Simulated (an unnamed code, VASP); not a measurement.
# Cross-check of WS2 (2H-WS2 bilayer, 3R (AB)) between VASP and the unnamed code

Aim: how closely do two programs agree when they are given the same cell, functional and k mesh? The cell is taken from a series of runs on this material, whose earlier steps may have relaxed, scaled, displaced or heated it; both programs get it as it stands.

Program: the unnamed code. Level of theory: plane waves, with VASP 6.6.1 beside it; PBE with D3(BJ). Results are calculated unless marked as measured.

### Step 1. Set-up

The cell holds 6 atoms: 4 S and 2 W. Cell: a = 3.158 Å, b = 3.158 Å, c = 27.214 Å, α = 90.0°, β = 90.0°, γ = 120.0°. Vacuum lies along c.

### Step 2. VASP: single point, PBE with D3(BJ)

With cell and atoms fixed, the geometry can't cause a difference; cores, projectors, grids and the points listed under the comparison can.

Lines of VASP's logs that name or quote its potential files are left out.

INCAR

```
SYSTEM = WS2
PREC = Accurate
ENCUT = 520
EDIFF = 1E-06
NELM = 120
ISMEAR = -1
SIGMA = 0.02585
LREAL = .FALSE.
ALGO = Normal
GGA = PE
IVDW = 12
NBANDS = 24
LASPH = .TRUE.
LORBIT = 11
LWAVE = .FALSE.
LCHARG = .FALSE.
ISIF = 2
LDIPOL = .TRUE.
IDIPOL = 3
DIPOL = 0.5 0.5 0.5
LVHAR = .TRUE.
GGA_COMPAT = .FALSE.
EFERMI = MIDGAP
NELMDL = -8
KPAR = 2
```

POSCAR

```
WS2
1.0
    3.1583807114      0.0000000000      0.0000000000
   -1.5791903557      2.7352379309      0.0000000000
    0.0000000000      0.0000000000     27.2136440041
S W
4 2
Direct
    0.3333333333      0.6666666667      0.3307164597
    0.3333333333      0.6666666667      0.4464256045
    0.6666666667      0.3333333333      0.5535545962
    0.6666666667      0.3333333333      0.6692835403
    0.0000000000      0.0000000000      0.3886424619
    0.3333333333      0.6666666667      0.6113764199
```

KPOINTS

```
Automatic mesh
0
Gamma
18 18 1
0 0 0
```

PAW data sets: S and W (PBE family, release 64).

On the command line:

```sh
> mpirun -np 2 vasp_std
```

Numbers of over 12 decimals in the logs are rounded to 6 here.

The program printed:

```text
[banner, memory and clock lines left out]
running    2 mpi-ranks, on    1 nodes
 distrk:  each k-point on    1 cores,    2 groups
 distr:  one band on    1 cores,    1 groups

 POSCAR found type information on POSCAR S W
 POSCAR found :  2 types and       6 ions
 LDA part: xc-table for (Slater+PW92), standard interpolation
 POSCAR, INCAR and KPOINTS ok, starting setup
 FFT: planning ... GRIDC
 FFT: planning ... GRID_SOFT
 FFT: planning ... GRID
 WAVECAR not read
 entering main loop
       N       E                     dE             d eps       ncg     rms          rms(c)
DAV:   1     0.264810739994E+03    0.26481E+03   -0.14096E+04  1776   0.120E+03
DAV:   2    -0.209418721490E+02   -0.28575E+03   -0.27882E+03  2696   0.249E+02
DAV:   3    -0.494670650567E+02   -0.28525E+02   -0.28340E+02  2328   0.856E+01
DAV:   4    -0.501969131061E+02   -0.72985E+00   -0.72729E+00  2512   0.159E+01
DAV:   5    -0.502209383136E+02   -0.24025E-01   -0.24015E-01  2400   0.272E+00
DAV:   6    -0.502218218641E+02   -0.88355E-03   -0.88335E-03  2592   0.510E-01
DAV:   7    -0.502218556902E+02   -0.33826E-04   -0.33825E-04  2456   0.914E-02
DAV:   8    -0.502218574847E+02   -0.17945E-05   -0.17943E-05  2120   0.175E-02    0.396E+01
DAV:   9    -0.477974305045E+02    0.24244E+01   -0.11435E+01  2576   0.167E+01    0.181E+01
DAV:  10    -0.475183896090E+02    0.27904E+00   -0.37349E+00  2336   0.110E+01    0.882E+00
DAV:  11    -0.473728947514E+02    0.14549E+00   -0.49749E-01  2408   0.451E+00    0.132E+00
DAV:  12    -0.473673391154E+02    0.55556E-02   -0.82901E-02  2520   0.155E+00    0.541E-01
DAV:  13    -0.473648762317E+02    0.24629E-02   -0.17242E-02  2464   0.775E-01    0.390E-01
DAV:  14    -0.473646581917E+02    0.21804E-03   -0.24027E-03  2456   0.300E-01    0.104E-01
[...]
DAV:  20    -0.473647152973E+02   -0.11900E-03   -0.12807E-05  2144   0.145E-02    0.458E-03
DAV:  21    -0.473647498904E+02   -0.34593E-04   -0.82600E-06  1960   0.966E-03    0.126E-02
DAV:  22    -0.473647564331E+02   -0.65427E-05   -0.36206E-07  1472   0.279E-03    0.875E-03
DAV:  23    -0.473647729434E+02   -0.16510E-04   -0.59730E-07  1456   0.348E-03    0.253E-03
DAV:  24    -0.473647772335E+02   -0.42901E-05   -0.65772E-07  1552   0.289E-03    0.449E-03
DAV:  25    -0.473647788935E+02   -0.16600E-05   -0.42286E-08  1112   0.126E-03    0.378E-03
DAV:  26    -0.473647835116E+02   -0.46181E-05   -0.29777E-07  1272   0.249E-03    0.202E-03
DAV:  27    -0.473647835126E+02   -0.97589E-09   -0.51986E-08  1040   0.137E-03
   1 F= -.49586008E+02 E0= -.49586008E+02  d E =-.100123E-12
```

Hardware: 2 MPI ranks of AMD EPYC 9R45 (Zen 5), shared host.

From OUTCAR (step 2):

```text
ion  position               nearest neighbor table
   1  0.333  0.667  0.331-   5 2.41   5 2.41   5 2.41
   2  0.333  0.667  0.446-   5 2.41   5 2.41   5 2.41
   3  0.667  0.333  0.554-   6 2.41   6 2.41   6 2.41
   4  0.667  0.333  0.669-   6 2.41   6 2.41   6 2.41
   5  0.000  0.000  0.389-   2 2.41   2 2.41   2 2.41   1 2.41   1 2.41   1 2.41
   6  0.333  0.667  0.611-   3 2.41   3 2.41   3 2.41   4 2.41   4 2.41   4 2.41

  LATTYP: Found a hexagonal cell.
 ALAT       =     3.1583807114
 C/A-ratio  =     8.6163279512

 Subroutine GETGRP returns: Found  6 space group operations
 (whereof  6 operations were pure point group operations)

The static configuration has the point symmetry C_3v.

 Found     37 irreducible k-points:

   k-points           NKPTS =     37   k-points in BZ     NKDIM =     37   number of bands    NBANDS=     24

   dimension x,y,z NGX =    24 NGY =   24 NGZ =  210
   dimension x,y,z NGXF=    48 NGYF=   48 NGZF=  420

   ENCUT  =  520.0 eV  38.22 Ry    6.18 a.u.   5.87  5.87 50.60*2*pi/ulx,y,z

   NELECT =      36.0000    total number of electrons

 k-points in reciprocal lattice and weights: Automatic mesh
   0.00000000  0.00000000  0.00000000       0.003
   0.05555556  0.00000000  0.00000000       0.019
   0.11111111  0.00000000  0.00000000       0.019
   0.16666667  0.00000000  0.00000000       0.019
   0.22222222  0.00000000  0.00000000       0.019
   0.27777778  0.00000000  0.00000000       0.019
   0.33333333 -0.00000000  0.00000000       0.019
   0.38888889 -0.00000000  0.00000000       0.019
   0.44444444  0.00000000  0.00000000       0.019
[...]
0.33333333  0.27777778  0.00000000       0.037
   0.33333333  0.33333333  0.00000000       0.006

 dipolmoment           0.000000      0.000000     -0.003761 electrons x Angstroem

 average (electrostatic) potential at core
       1 -91.9233       2 -91.9496       3 -92.0248       4 -92.0037       5 -46.1559
       6 -46.2325

 E-fermi :   0.6270

 k-point     1 :       0.0000    0.0000    0.0000
  band No.  band energies     occupation
    ...
     14      -2.0940      2.00000
     15      -2.0274      2.00000
     16      -2.0274      2.00000
     17      -0.8419      2.00000
     18      -0.0647      2.00000
     19       2.3781      0.00000
     20       2.3781      0.00000
     21       2.4523      0.00000
     22       2.4524      0.00000
     23       2.5490      0.00000
    ...

 k-point     2 :       0.0556    0.0000    0.0000
  band No.  band energies     occupation
    ...
     14      -2.1125      2.00000
     15      -2.0342      2.00000
     16      -1.7837      2.00000
     17      -0.8489      2.00000
     18      -0.1365      2.00000
     19       2.3425      0.00000
     20       2.3801      0.00000
     21       2.4204      0.00000
     22       2.4493      0.00000
     23       2.4965      0.00000
    ...

 k-point     3 :       0.1111    0.0000    0.0000
  band No.  band energies     occupation
    ...
     14      -2.3378      2.00000
     15      -2.0270      2.00000
     16      -1.6440      2.00000
     17      -0.8931      2.00000
     18      -0.3625      2.00000
     19       2.0816      0.00000
     20       2.2146      0.00000
     21       2.3102      0.00000
     22       2.3164      0.00000
     23       2.4211      0.00000
    ...

 Edisp (eV)   -2.22122

  Total      -0.48804    -0.48804    -0.42290     0.00000     0.00000     0.00000
  in kB      -3.32595    -3.32595    -2.88203     0.00000     0.00000     0.00000
  external pressure =       -3.18 kB  Pullay stress =        0.00 kB

  energy-cutoff  :      520.00
  volume of cell :      235.10
      direct lattice vectors                 reciprocal lattice vectors
     3.158380711  0.000000000  0.000000000     0.316617942  0.182799454  0.000000000
    -1.579190356  2.735237931  0.000000000     0.000000000  0.365598908  0.000000000
     0.000000000  0.000000000 27.213644004     0.000000000  0.000000000  0.036746273

 POSITION                                       TOTAL-FORCE (eV/Angst)
 -----------------------------------------------------------------------------------
     -0.00000      1.82349      9.00000        -0.000000      0.000000      0.057260
     -0.00000      1.82349     12.14887         0.000000      0.000000     -0.056320
      1.57919      0.91175     15.06424        -0.000000     -0.000000      0.056589
      1.57919      0.91175     18.21364         0.000000      0.000000     -0.057748
      0.00000      0.00000     10.57638         0.000000     -0.000000     -0.000546
     -0.00000      1.82349     16.63778         0.000000      0.000000      0.000765
 -----------------------------------------------------------------------------------
    total drift:                               -0.000000      0.000000      0.000079

  FREE ENERGIE OF THE ION-ELECTRON SYSTEM (eV)
  ---------------------------------------------------
  free  energy   TOTEN  =       -49.5860083732 eV

  energy  without entropy=      -49.5860083732  energy(sigma->0) =      -49.58600837

 vacuum level on the upper side and lower side of the slab         5.135         5.214

 total charge
# of ion       s       p       d       tot
------------------------------------------
    1        1.359   2.362   0.000   3.721
    2        1.361   2.364   0.000   3.724
    3        1.362   2.361   0.000   3.723
    4        1.359   2.362   0.000   3.721
    5        0.566   0.716   4.254   5.536
    6        0.566   0.715   4.253   5.535
--------------------------------------------------
tot          6.574  10.879   8.508  25.960

[... 3 further parts left out ...]
```

### Step 3. The unnamed code: single point, PBE with D3(BJ)

The unnamed code runs on its default PAW (the set named soft_2) files.

The same cell, functional, mesh and smearing now go to the unnamed code, which takes its cutoff from its data sets.

input.yaml

```yaml
crystal:
  lattice:
    - [3.1583807114, 0.0, 0.0]
    - [-1.5791903557, 2.7352379309, 0.0]
    - [0.0, 0.0, 27.2136440041]
  atoms:
    - { symbol: S, position: [0.3333333333, 0.6666666667, 0.3307164597] }
    - { symbol: W, position: [0.0, 0.0, 0.3886424619] }
    - { symbol: S, position: [0.3333333333, 0.6666666667, 0.4464256045] }
    - { symbol: S, position: [0.6666666667, 0.3333333333, 0.5535545962] }
    - { symbol: W, position: [0.3333333333, 0.6666666667, 0.6113764199] }
    - { symbol: S, position: [0.6666666667, 0.3333333333, 0.6692835403] }
kpoints:
  mp_grid: { grid: [18, 18, 1] }
  band_path:
    path: [[0, 0, 0], [0.5, 0, 0], [0.33333333, 0.33333333, 0], [0, 0, 0]]
    npoints: 16
hamiltonian:
  xc: pbe
  dispersion: d3bj
scf:
  occupations: { method: fermi_dirac, width: 0.02585 }
  convergence: { dr2_threshold: 1.0e-10 }
efield:
  axis: 3
  dipole_correction: true
  ramp_position: 0.97
  ramp_width: 0.06
  amplitude: 0
output:
  dos: { projected: true, e_range: [-6, 5] }
  write_potential: true
  write_density: true
  volumetric_format: npy
  elf: true
```

On the command line:

```sh
> dft run input.yaml --threads 2 --pin off --max-ram 4096MiB --backend cpu --events-out ev --progress --plain --runs-dir out
```

The program printed:

```text
Engine: dft, x86_64-unknown-linux-gnu
Pseudopotentials: kind: paw
Pseudopotential: S, paw, valence charge 6, recommended cutoff 420 eV (normal), S.paw
Pseudopotential: W, paw, valence charge 14, recommended cutoff 420 eV (normal), W.paw
Functional definition: PBE
  parameter kappa = 0.804
  parameter beta = 0.066725
  exchange = pbe_x(kappa = kappa, mu = beta*pi^2/3)
  correlation = pbe_c(beta = beta)
Crystal: 6 atoms, lattice volume = 235.097 Å³
Basis set: ecut = 420 eV, 4543 PW (Γ)
Bands: 32, of which v1, the nominal top of the filled ones, is band 26 counted from 1 (25 counted from 0)
Symmetry: 6 space group operations
Space group: P3m1 (ITA 156), of the structure as read, at distance tolerance 6.2e-5 Å
k-points: 37 of 324 (time reversal used)
Non-local potential: S, projectors of the file, l = 0: 2, l = 1: 2, l = 2: 2
Non-local potential: W, projectors of the file, l = 0: 3, l = 1: 2, l = 2: 2, l = 3: 1
PAW form: soft (Blöchl's): semilocal exchange-correlation on the pseudo side does not see the compensation charge
PAW one-centre angular grid: S, 110 points (default); XC on 64 Gauss nodes
PAW one-centre angular grid: W, 590 points (default); XC on 64 Gauss nodes
Initial density: superposition of atomic densities (neutral atoms: chi_scale 0, normalization atom), corrected by the library's trained network
Initial wavefunctions: pseudopotential atomic-orbital guess
Functional: x = pbe(κ = 0.804, μ = 0.219515), c = pbe(β = 0.066725)
SCF iter   1: F=—  HF=-24384.995340 eV  |F-HF|=—  |Δ(HF+E_count)|=         —  Δρ=3.72e-3  dr2=4.03e-2  ethr=1.77e-3  p=-0.000 e·Å  D=-2.73e-4 V/Å  ΔV_dip=0.01 eV  dr2_dipole=2.25e-4  V_vac-E_F(+/−)=4.74/4.74 eV  ⟨swp⟩=9.0  Hψ=6526  notcnv=0
efield: sawtooth ramp at fractional position 0.9700 (set: `efield.ramp_position`, or a place that a band, a saddle search or an elastic batch's reference lends), width 0.0600; the density the first Hamiltonian is built on has a dipole p = -0.000 e·Å; the dipole correction subtracts the counter field D = -2.73e-4 V/Å, which shifts the + side's vacuum level by +0.01 eV against the − side's; the planar-averaged density in the ramp window peaks in size at 2.5e-5 e/Å³
preconditioner: auto → Resta (q_TF=auto, 2.122 Å⁻¹)  ε∞=4.0  [insulator: Δε(μ)=1.358 eV  Ē_g=8.401 eV  σ=0.026 eV  W_gap=1.00  n_scr=18 (ndim 8)  ℏωp=14.5 eV  f_vac=0.539  D(μ)=0.00/eV (n_scr^D=0)  ε∞_Penn≈4.0  vacuum switching on, ρ_ref=5.1e-3 e/Å³]
SCF iter   2: F=—  HF=-24385.000047 eV  |F-HF|=—  |Δ(HF+E_count)|=   4.71e-3  Δρ=2.04e-3  dr2=1.24e-2  ethr=7.76e-5  p=0.003 e·Å  D=2.08e-3 V/Å  ΔV_dip=-0.06 eV  dr2_dipole=3.28e-6  V_vac-E_F(+/−)=4.69/4.75 eV  ⟨swp⟩=3.6  Hψ=2560  notcnv=0  defer=56
SCF iter   3: F=—  HF=-24385.001976 eV  |F-HF|=—  |Δ(HF+E_count)|=   1.93e-3  Δρ=1.24e-3  dr2=1.78e-3  ethr=2.38e-5  p=0.002 e·Å  D=1.84e-3 V/Å  ΔV_dip=-0.05 eV  dr2_dipole=1.45e-5  V_vac-E_F(+/−)=4.63/4.68 eV  ⟨swp⟩=2.1  Hψ=1655  notcnv=0  defer=56
SCF iter   4: F=—  HF=-24385.004283 eV  |F-HF|=—  |Δ(HF+E_count)|=   2.31e-3  Δρ=4.42e-4  dr2=9.35e-4  ethr=3.43e-6  p=0.004 e·Å  D=2.70e-3 V/Å  ΔV_dip=-0.07 eV  dr2_dipole=1.98e-7  V_vac-E_F(+/−)=4.59/4.66 eV  ⟨swp⟩=2.3  Hψ=1927  notcnv=0  defer=56
SCF iter   5: F=—  HF=-24385.004352 eV  |F-HF|=—  |Δ(HF+E_count)|=   6.90e-5  Δρ=9.16e-5  dr2=2.93e-5  ethr=1.80e-6  p=0.004 e·Å  D=2.79e-3 V/Å  ΔV_dip=-0.08 eV  dr2_dipole=9.33e-8  V_vac-E_F(+/−)=4.56/4.63 eV  ⟨swp⟩=2.0  Hψ=1501  notcnv=0  defer=56
SCF iter   6: F=—  HF=-24385.004353 eV  |F-HF|=—  |Δ(HF+E_count)|=   1.10e-6  Δρ=2.73e-5  dr2=8.23e-6  ethr=5.64e-8  p=0.004 e·Å  D=2.88e-3 V/Å  ΔV_dip=-0.08 eV  dr2_dipole=1.35e-7  V_vac-E_F(+/−)=4.54/4.62 eV  ⟨swp⟩=2.6  Hψ=2266  notcnv=0  defer=56
SCF iter   7: F=—  HF=-24385.004354 eV  |F-HF|=—  |Δ(HF+E_count)|=   8.15e-7  Δρ=1.15e-5  dr2=1.13e-6  ethr=1.58e-8  p=0.004 e·Å  D=2.81e-3 V/Å  ΔV_dip=-0.08 eV  dr2_dipole=2.29e-7  V_vac-E_F(+/−)=4.54/4.62 eV  ⟨swp⟩=2.0  Hψ=1497  notcnv=0  defer=56
SCF iter   8: F=—  HF=-24385.004350 eV  |F-HF|=—  |Δ(HF+E_count)|=   3.04e-6  Δρ=7.34e-6  dr2=7.37e-7  ethr=2.17e-9  p=0.004 e·Å  D=2.90e-3 V/Å  ΔV_dip=-0.08 eV  dr2_dipole=3.14e-7  V_vac-E_F(+/−)=4.54/4.62 eV  ⟨swp⟩=2.2  Hψ=1678  notcnv=0  defer=56
SCF iter   9: F=—  HF=-24385.004350 eV  |F-HF|=—  |Δ(HF+E_count)|=   6.48e-8  Δρ=2.90e-6  dr2=1.13e-7  ethr=1.42e-9  p=0.004 e·Å  D=2.86e-3 V/Å  ΔV_dip=-0.08 eV  dr2_dipole=4.39e-8  V_vac-E_F(+/−)=4.54/4.62 eV  ⟨swp⟩=2.0  Hψ=1270  notcnv=0  defer=56
SCF iter  10: F=—  HF=-24385.004350 eV  |F-HF|=—  |Δ(HF+E_count)|=   9.08e-9  Δρ=8.33e-7  dr2=5.50e-9  ethr=2.16e-10  p=0.004 e·Å  D=2.85e-3 V/Å  ΔV_dip=-0.08 eV  dr2_dipole=8.46e-10  V_vac-E_F(+/−)=4.54/4.62 eV  ⟨swp⟩=2.0  Hψ=1544  notcnv=0  defer=56
SCF iter  11: F=—  HF=-24385.004350 eV  |F-HF|=—  |Δ(HF+E_count)|=  4.18e-10  Δρ=2.90e-7  dr2=5.05e-10  ethr=1.06e-11  p=0.004 e·Å  D=2.84e-3 V/Å  ΔV_dip=-0.08 eV  dr2_dipole=9.97e-13  V_vac-E_F(+/−)=4.54/4.62 eV  ⟨swp⟩=2.5  Hψ=1959  notcnv=0  defer=56
SCF iter  12: F=-24385.004350 eV  HF=-24385.004350 eV  |F-HF|=3.64e-12  |Δ(HF+E_count)|=  4.73e-11  Δρ=8.43e-8  dr2=2.68e-11  ethr=1.00e-12  p=0.004 e·Å  D=2.84e-3 V/Å  ΔV_dip=-0.08 eV  dr2_dipole=1.51e-12  V_vac-E_F(+/−)=4.54/4.62 eV  ⟨swp⟩=9.8  Hψ=3664  notcnv=0
SCF 1 converged in 12 iterations: F = -24385.004350 eV  dr2 = 2.68e-11
  greatest PAW one-centre occupation: 1.000 electrons in one spin orbital (limit 2), on the W atom at site 4 (counted from 0), in its partial waves of l = 0
NSCF: frozen V_eff on 49 k-points
efield: sawtooth ramp at fractional position 0.9700 (kept from the solve that this one continues, or follows in the run), width 0.0600; the density the first Hamiltonian is built on has a dipole p = 0.004 e·Å; the dipole correction subtracts the counter field D = 2.84e-3 V/Å, which shifts the + side's vacuum level by -0.08 eV against the − side's; the planar-averaged density in the ramp window peaks in size at 2.5e-6 e/Å³
WARN: The output density's exchange-correlation potential varies sharply where the density is thin. Do not read a vacuum level from v_tot or v_xc, or from such a field of the output density. On a cell that repeats whose density bears no net charge and no dipole along the vacuum's axis use v_es (v_loc + v_h of the components); under efield.dipole_correction with no amplitude use v_es + v_field, which holds any externa [...]
SCF converged after 12 iterations
Free energy (F): -24385.004350 eV
Harris-Foulkes:  -24385.004350 eV  (|F-HF|=3.64e-12)
Internal energy: -24385.004350 eV  (E = F + TS)
E sigma→0 (E₀):  -24385.004350 eV
Fermi energy:    3.025167 eV
Dipole field:    D = 0.002843 V/Å  (p = 0.003694 e·Å, saw-weighted, corrected)
Work function:   Φ+ = 4.5378 eV   Φ− = 4.6151 eV
Levels:          The Fermi level and band energies are counted from a zero that moves with the ramp; work functions are not
--- Per-component energies (eV) ---
  E_band       = -849.808004
  E_kinetic    = 1333.564776
  E_local      = -47311.121118  (includes V_loc(G=0)·N_el)
  E_nonlocal   = 114.717353
  E_hartree    = 23056.932367
  E_xc         = -924.721023
  E_vxc        = -830.608172  (∫ρ·V_xc dr)
  E_paw        = -19526.295274  (= ΣΔE_a)
  E_vpaw       = -270.225139  (= ΣTr[D̂ρ^β])
  E_aug_tail   = -0.000125  (compensation charges beyond the density's cutoff)
  E_efield     = 0.000005  (sawtooth field / dipole correction)
  E_vefield    = -0.000001  (∫n·V_field dr)
  E_ewald      = 18874.140195
  E_disp       = -2.221507  (pairwise vdW)
  E_smearing   = -0.000000  (= −TS)
  E_closure    = 0.000000  (closes the sum)
  Σ components = -24385.004350   (vs F -24385.004350, Δ=0.00e0)
--- Band table (eV; the first three rows and the last of 37) ---
  k-point 0: bands = [... 22 lower, 0.3694, 0.3694, 1.5795, 2.3652, 4.7837, 4.7837, 4.8575, 4.8575, ... 2 higher]
  k-point 1: bands = [... 22 lower, 0.3648, 0.6192, 1.5727, 2.2929, 4.7478, 4.7874, 4.8291, 4.8552, ... 2 higher]
  k-point 2: bands = [... 22 lower, 0.3750, 0.7625, 1.5286, 2.0653, 4.4892, 4.6229, 4.7200, 4.7235, ... 2 higher]
  k-point 36: bands = [... 22 lower, -0.5958, -0.4504, 1.8662, 1.9538, 3.7920, 3.8653, 5.0988, 5.1525, ... 2 higher]
```

The job ended after 47 s (2 threads of Intel Xeon at 2.50GHz (Skylake/Cascade Lake), shared host; peak memory 0.65 GiB).

The column dr2 measures how far the density is from self-consistency, as an energy; F and HF (Harris–Foulkes) agree once it is small.

### Step 4. Side by side

Known differences besides the potentials themselves: the data sets hold 52 valence electrons in the unnamed code (on its default PAW (the set named soft_2) files) and 36 in VASP; the cutoff is 420 eV in the unnamed code and 520 eV in VASP. Total energies have different zeros and are not compared.

The two programs side by side:

| quantity | unnamed code | VASP | difference |
| --- | --- | --- | --- |
| gap on the k mesh (eV) | 1.365 | 1.383 | -0.019 |

A gap on the mesh is an upper bound, since the band edges may lie between its points; neither run holds spin-orbit coupling, which can move the band edges of a compound of W. Where the cell holds vacuum, a pressure given here is an average over it and none of the material.

### Step 5. Summary of results

- difference in gap on the k mesh (single point, PBE with D3(BJ)): -0.019 eV

What this shows: The difference in gap on the k mesh is -0.019 eV (single point, PBE with D3(BJ)), within the 0.08 eV picked in this series as the mark of a large difference. The data sets hold unlike numbers of valence electrons (52 in the unnamed code and 36 in VASP), so part of the differences may come from the potentials. Such differences can come from data sets, numerical settings and the points named under the comparisons, not from the functional's error against experiment.

[Lines on the potential files, build, host, timing and source positions are cut from VASP's logs without a mark.]

[Logs are printed without paths, hosts, clocks, repeated set-up lines and the standing remarks that a program may print on its own settings, such as how far it seeks lower states.]

[Hosts, paths, dates, database ids (printed as entryN), source tags and the programs' standing remarks are cut or masked in the printed files.]

[VASP runs that did not converge can be left out without a line of their own.]
